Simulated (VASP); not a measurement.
# HPb in VASP: further runs

The runs below take HPb through single point, with PBE.

All numbers are computed with VASP 6.6.1; they aren't measurements. Logs are shortened: lines on timing, memory, paths and dates and some standing lists are left out, and cuts for length are marked.

## Step 1: The slab as given

The cell holds a slab with vacuum, 4 atoms: a = 5.077 Å, b = 5.077 Å, c = 17.040 Å, α = 90.00°, β = 90.00°, γ = 120.00°.

The cell was built by a generator and needn't be a form met in nature.

## Step 2: Single point, PBE

INCAR reads:

```
SYSTEM = HPb
PREC = Accurate ; ENCUT = 520
EDIFF = 1E-6 ; ISMEAR = -1
SIGMA = 0.05 ; LREAL = .False.
LASPH = .True. ; NELM = 100
ALGO = Normal ; ISIF = 2
LWAVE = .False. ; LCHARG = .False.
GGA = PE ; NBANDS = 23
```

KPOINTS reads:

```
regular mesh
0
Gamma
  4 4 1
  0 0 0
```

POSCAR reads:

```
HPb
1.0
    5.0770461332      0.0000000000      0.0000000000
   -2.5385230666      4.3968509275      0.0000000000
    0.0000000000      0.0000000000     17.0400000000
Pb H
2 2
Direct
    0.3333333333      0.6666666667      0.5224259926
    0.6666666667      0.3333333333      0.4775740074
    0.3333333333      0.6666666667      0.6292499231
    0.6666666667      0.3333333333      0.3707500769
```

Potentials or basis: VASP PAW PBE potentials, release 64 (Pb_d, H).

On the command line:

```
$ cat potpaw_PBE.64/Pb_d/POTCAR potpaw_PBE.64/H/POTCAR > POTCAR
$ mpirun -np 1 vasp_std > vasp.out
```

OUTCAR:

```text
SYSTEM = HPb
   PREC = Accurate
   ENCUT = 520
   EDIFF = 1E-6
   ISMEAR = -1
   LREAL = .False.
   LASPH = .True.
   NELM = 100
   ISIF = 2
   GGA = PE

 ion  position               nearest neighbor table
   1  0.333  0.667  0.522-   3 1.82   2 3.03   2 3.03   2 3.03
   2  0.667  0.333  0.478-   4 1.82   1 3.03   1 3.03   1 3.03
   3  0.333  0.667  0.629-   1 1.82
   4  0.667  0.333  0.371-   2 1.82

  LATTYP: Found a hexagonal cell.
 ALAT       =     5.0770461332
 C/A-ratio  =     3.3562822856

  Lattice vectors:

 A1 = (   5.0770461332,   0.0000000000,   0.0000000000)
 A2 = (  -2.5385230666,   4.3968509275,   0.0000000000)
 A3 = (   0.0000000000,   0.0000000000,  17.0400000000)

Analysis of symmetry for initial positions (statically):
=====================================================================
 Subroutine PRICEL returns:
 Original cell was already a primitive cell.

 Routine SETGRP: Setting up the symmetry group for a
 hexagonal supercell.

 Subroutine GETGRP returns: Found 12 space group operations
 (whereof 12 operations were pure point group operations)
 out of a pool of 24 trial point group operations.

The static configuration has the point symmetry D_3d.

Analysis of symmetry for dynamics (positions and initial velocities):
=====================================================================
 Subroutine PRICEL returns:
 Original cell was already a primitive cell.

 Routine SETGRP: Setting up the symmetry group for a
 hexagonal supercell.

 Subroutine GETGRP returns: Found 12 space group operations
 (whereof 12 operations were pure point group operations)
 out of a pool of 24 trial point group operations.

The dynamic configuration has the point symmetry D_3d.

 Subroutine INISYM returns: Found 12 space group operations
 (whereof 12 operations are pure point group operations),
 and found     1 'primitive' translations

----------------------------------------------------------------------------------------

                                     Primitive cell

  volume of cell :     380.3842

  direct lattice vectors                    reciprocal lattice vectors
     5.077046133  0.000000000  0.000000000     0.196964923  0.113717751  0.000000000
    -2.538523067  4.396850928  0.000000000     0.000000000  0.227435502  0.000000000
     0.000000000  0.000000000 17.040000000     0.000000000  0.000000000  0.058685446

  length of vectors
     5.077046133  5.077046133 17.040000000     0.227435502  0.227435502  0.058685446

  position of ions in fractional coordinates (direct lattice)
     0.333333333  0.666666667  0.522425993
     0.666666667  0.333333333  0.477574007
     0.333333333  0.666666667  0.629249923
     0.666666667  0.333333333  0.370750077

  ion indices of the primitive-cell ions
   primitive index   ion index
                 1           1
                 2           2
                 3           3
                 4           4

----------------------------------------------------------------------------------------

 KPOINTS: regular mesh

Automatic generation of k-mesh.
 Grid dimensions read from file:
 generate k-points for:    4    4    1

 Generating k-lattice:

  Cartesian coordinates                     Fractional coordinates (reciprocal lattice)
     0.049241231  0.028429438  0.000000000     0.250000000  0.000000000  0.000000000
     0.000000000  0.056858876  0.000000000     0.000000000  0.250000000  0.000000000
     0.000000000  0.000000000  0.058685446     0.000000000  0.000000000  1.000000000

  Length of vectors
     0.056858876  0.056858876  0.058685446

  Shift w.r.t. Gamma in fractional coordinates (k-lattice)
     0.000000000  0.000000000  0.000000000

 Subroutine IBZKPT returns following result:
 ===========================================

 Found      4 irreducible k-points:

 Following reciprocal coordinates:
            Coordinates               Weight
  0.000000  0.000000  0.000000      1.000000
  0.250000 -0.000000  0.000000      6.000000
  0.500000 -0.000000  0.000000      3.000000
  0.250000  0.250000  0.000000      6.000000
   k-points           NKPTS =      4   k-points in BZ     NKDIM =      4   number of bands    NBANDS=     23
   number of dos      NEDOS =    301   number of ions     NIONS =      4
   total plane-waves  NPLWV = 204800
   dimension x,y,z NGX =    40 NGY =   40 NGZ =  128
   dimension x,y,z NGXF=    80 NGYF=   80 NGZF=  256
   ions per type =               2   2
   NGX,Y,Z   is equivalent  to a cutoff of  13.10, 13.10, 12.49 a.u.
   NGXF,Y,Z  is equivalent  to a cutoff of  26.20, 26.20, 24.98 a.u.
 SYSTEM =  HPb
   PREC   = accura    normal or accurate (medium, high low for compatibility)
   ISTART =      0    job   : 0-new  1-cont  2-samecut
   ICHARG =      2    charge: 1-file 2-atom 10-const
   ISPIN  =      1    spin polarized calculation?
   LNONCOLLINEAR =      F non collinear calculations
   LSORBIT =      F    spin-orbit coupling
   LASPH  =      T    aspherical Exc in radial PAW
   ENCUT  =  520.0 eV  38.22 Ry    6.18 a.u.   9.44  9.44 31.68*2*pi/ulx,y,z
   NELM   =    100;   NELMIN=  2; NELMDL= -5     # of ELM steps
   EDIFF  = 0.1E-05   stopping-criterion for ELM
   LREAL  =      F    real-space projection
   EDIFFG = 0.1E-04   stopping-criterion for IOM
   NSW    =      0    number of steps for IOM
   IBRION =     -1    ionic relax: 0-MD 1-quasi-New 2-CG
   NFREE  =      0    steps in history (QN), initial steepest desc. (CG)
   ISIF   =      2    stress and relaxation
   ISYM   =      2    0-nonsym 1-usesym 2-fastsym
   POTIM  = 0.5000    time-step for ionic-motion
   TEBEG  =    0.0;   TEEND  =   0.0 temperature during run
   PSTRESS=    0.0 pullay stress
   NELECT =      30.0000    total number of electrons
   NUPDOWN=      -1.0000    fix difference up-down
   EMIN   =  10.00;   EMAX   =-10.00  energy-range for DOS
   EFERMI =   0.00;   METHOD = LEGACY
   ISMEAR =    -1;   SIGMA  =   0.05  broadening in eV -4-tet -1-fermi 0-gaus
   EFERMI_NEDOS =   21; number of points for ismear=-14 and -15
   IALGO  =     38    algorithm
   IMIX   =      4    mixing-type and parameters
     AMIX     =   0.40;   BMIX     =  1.00
     AMIX_MAG =   1.60;   BMIX_MAG =  1.00
  volume/ion in A,a.u.               =      95.10       641.74
  Fermi-wavevector in a.u.,A,eV,Ry     =   0.702060  1.326702  6.706158  0.492889
  Thomas-Fermi vector in A             =   1.786657
   LORBIT       =      0    0 simple, 1 ext, 2 COOP (PROOUT), +10 PAW based schemes
   GGA     = PE    functional components
   LHFCALC =     F    Hartree Fock is set to
   AEXX    =    0.0000 exact exchange contribution
   IVDW    =     0    specifies the selected vdW correction
   LEPSILON=     F    determine dielectric tensor
   LRPA    =     F    only Hartree local field effects (RPA)
 non-spin polarized calculation
  energy-cutoff  :      520.00
  volume of cell :      380.38
 maximum number of plane-waves:     10286
 NGX is ok and might be reduce to    40
   NGX = 19   NGY = 19   NGZ = 63

 number of electron      30.0000000 magnetization

 Free energy of the ion-electron system (eV)
  ---------------------------------------------------
  ext. energy  EPLUGINS =         0.00000000
  ---------------------------------------------------
  free energy    TOTEN  =       -11.98490412 eV

  energy without entropy =      -11.97623753  energy(sigma->0) =      -11.98057082

 E-fermi :  -3.0160     XC(G=0):  -2.7535

 val. band max:       -3.0160380685   @ k =   0.0000   0.0000   0.0000
 cond. band min:      -2.1827366471   @ k =   0.5000  -0.0000   0.0000
 fundamental gap:      0.8333014214
 Fermi energy:        -3.0160355679

 k-point     1 :       0.0000    0.0000    0.0000
  band No.  band energies     occupation
      1     -19.7378      2.00000
      2     -19.7378      2.00000
      3     -19.6152      2.00000
      4     -19.6084      2.00000
      5     -19.6084      2.00000
      6     -19.4533      2.00000
      7     -19.3117      2.00000
      8     -19.3117      2.00000
      9     -19.3099      2.00000
     10     -19.3099      2.00000
     11     -13.0320      2.00000
     12      -9.1906      2.00000
     13      -4.8184      2.00000
     14      -4.3669      2.00000
     15      -3.0160      1.00003
     16      -3.0160      1.00003
     17       0.3312      0.00000
     18       0.3312      0.00000
     19       0.6085      0.00000
     20       1.1054      0.00000
     21       1.9826      0.00000
     22       2.2590      0.00000
     23       3.1496      0.00000

 k-point     2 :       0.2500   -0.0000    0.0000
  band No.  band energies     occupation
      1     -19.7885      2.00000
      2     -19.7732      2.00000
      3     -19.6453      2.00000
      4     -19.5588      2.00000
      5     -19.5499      2.00000
      6     -19.4406      2.00000
      7     -19.3523      2.00000
      8     -19.3444      2.00000
      9     -19.2776      2.00000
     10     -19.2668      2.00000
     11     -12.6348      2.00000
     12      -9.7634      2.00000
     13      -5.3225      2.00000
     14      -4.9279      2.00000
     15      -3.6322      1.99999
     16      -2.1227      0.00000
     17       0.2187      0.00000
     18       0.9188      0.00000
     19       1.5199      0.00000
     20       1.7734      0.00000
     21       2.1101      0.00000
     22       2.7351      0.00000
     23       3.5387      0.00000

 k-point     3 :       0.5000   -0.0000    0.0000
  band No.  band energies     occupation
      1     -19.8195      2.00000
      2     -19.7904      2.00000
      3     -19.6768      2.00000
      4     -19.5425      2.00000
      5     -19.5190      2.00000
      6     -19.4146      2.00000
      7     -19.3557      2.00000
      8     -19.3196      2.00000
      9     -19.2996      2.00000
     10     -19.2529      2.00000
     11     -11.9095      2.00000
     12     -10.7232      2.00000
     13      -5.5596      2.00000
     14      -5.1093      2.00000
     15      -4.0655      2.00000
     16      -2.1827      0.00000
     17       0.4596      0.00000
     18       1.0995      0.00000
     19       2.4278      0.00000
     20       2.7814      0.00000
     21       3.0203      0.00000
     22       3.6141      0.00000
     23       3.7510      0.00000

 k-point     4 :       0.2500    0.2500    0.0000
  band No.  band energies     occupation
      1     -19.8572      2.00000
      2     -19.7398      2.00000
      3     -19.6788      2.00000
      4     -19.5272      2.00000
      5     -19.4979      2.00000
      6     -19.4723      2.00000
      7     -19.3617      2.00000
      8     -19.3271      2.00000
      9     -19.3077      2.00000
     10     -19.2209      2.00000
     11     -11.9357      2.00000
     12     -10.6703      2.00000
     13      -5.4189      2.00000
     14      -5.1591      2.00000
     15      -4.6930      2.00000
     16      -0.6834      0.00000
     17       0.2256      0.00000
     18       1.0715      0.00000
     19       1.7277      0.00000
     20       1.9179      0.00000
     21       3.0810      0.00000
     22       3.2252      0.00000
     23       3.8666      0.00000

------------------------ aborting loop because EDIFF is reached ----------------------------------------

  FORCE on cell =-STRESS in cart. coord.  units (eV):
  Direction    XX          YY          ZZ          XY          YZ          ZX
  --------------------------------------------------------------------------------------
  -------------------------------------------------------------------------------------
  Total       -0.0525047     -0.0525047     -0.1004082     -0.0000000      0.0000000      0.0000000
  in kB       -0.2211497     -0.2211497     -0.4229191     -0.0000000      0.0000000      0.0000000
  external PRESSURE =      -0.2884062 kB  Pullay stress =       0.0000000 kB

 VOLUME and BASIS-vectors are now :
 -----------------------------------------------------------------------------
  energy-cutoff  :      520.00
  volume of cell :      380.38
      direct lattice vectors                 reciprocal lattice vectors
     5.077046133  0.000000000  0.000000000     0.196964923  0.113717751  0.000000000
    -2.538523067  4.396850928  0.000000000     0.000000000  0.227435502  0.000000000
     0.000000000  0.000000000 17.040000000     0.000000000  0.000000000  0.058685446

 POSITION                                       TOTAL-FORCE (eV/Angst)
 -----------------------------------------------------------------------------------
     -0.00000      2.93123      8.90214        -0.000000     -0.000000      0.045060
      2.53852      1.46562      8.13786         0.000000     -0.000000     -0.045060
     -0.00000      2.93123     10.72242        -0.000000      0.000000     -0.018882
      2.53852      1.46562      6.31758         0.000000     -0.000000      0.018882
 -----------------------------------------------------------------------------------
    total drift:                               -0.000000     -0.000000     -0.000000

  FREE ENERGIE OF THE ION-ELECTRON SYSTEM (eV)
  ---------------------------------------------------
  free  energy   TOTEN  =       -11.9849041205 eV

  energy  without entropy=      -11.9762375257  energy(sigma->0) =      -11.98057082
```

Run time: 46 s. Hardware: 1 thread of Intel Xeon Platinum 8488C (Sapphire Rapids), shared host; peak memory 0.45 GiB.

Results:

| Property | Result |
| --- | --- |
| Free energy | -11.9849 eV |
| Largest force | 0.045 eV/Å |
| Band gap on the k mesh | none (metal or under the smearing width) |

Forces on the atoms (eV/Å):
```
Pb   0.000  0.000  0.045
Pb   0.000  0.000 -0.045
H    0.000  0.000 -0.019
H    0.000  0.000  0.019
```

The run has no spin-orbit coupling, so splittings on Pb are missing.

## Step 3: Single point, PBE

This run uses another cell than the first one, of 102.92 Å³/atom, 1.082 times its volume.

INCAR reads:

```
  PREC = Accurate
  ENCUT = 520
  EDIFF = 1E-7
  ISMEAR = -1
  SIGMA = 0.05
  LREAL = F
  LASPH = T
  NELM = 80
  ALGO = Normal
  ISIF = 2
  LWAVE = F
  LCHARG = F
  GGA = PE
  NBANDS = 23
```

KPOINTS reads:

```
Automatic mesh
0
Gamma
  4 4 1
```

POSCAR reads:

```
HPb
1.0
    5.2818640000      0.0000000000      0.0000000000
   -2.6409320000      4.5742290000      0.0000000000
    0.0000000000      0.0000000000     17.0400000000
Pb H
2 2
Direct
    0.3333333300      0.6666666700      0.5146713600
    0.6666666700      0.3333333300      0.4853286400
    0.3333333300      0.6666666700      0.6185446000
    0.6666666700      0.3333333300      0.3814554000
```

Potentials or basis: VASP PAW PBE potentials, release 64 (Pb_d, H).

On the command line:

```
$ cat potpaw_PBE.64/Pb_d/POTCAR potpaw_PBE.64/H/POTCAR > POTCAR
$ mpirun -np 1 vasp_std > vasp.out
```

It took 49 s on 1 thread of Intel Xeon Platinum 8488C (Sapphire Rapids), shared host; peak memory 0.47 GiB.

The run converged. Its results:

| Item | Value |
| --- | --- |
| Free energy | -11.8583 eV |
| Largest force | 0.641 eV/Å |
| Band gap on the k mesh | none (metal or under the smearing width) |

Forces on the atoms (eV/Å):
```
Pb   0.000  0.000 -0.232
Pb   0.000  0.000  0.232
H    0.000  0.000  0.641
H    0.000  0.000 -0.641
```

Levels at points of the mesh, in eV from the Fermi level:
```
           k point  band 11  band 12  band 13  band 14  band 15  band 16  band 17  band 18  band 19  band 20
(0.00, 0.00, 0.00)    -9.66    -6.03    -1.55    -1.27     0.00     0.00     3.40     3.40     4.23     4.50
(0.50, 0.00, 0.00)    -8.67    -7.57    -2.13    -1.65    -0.92     0.84     4.13     4.67     5.77     5.95
```
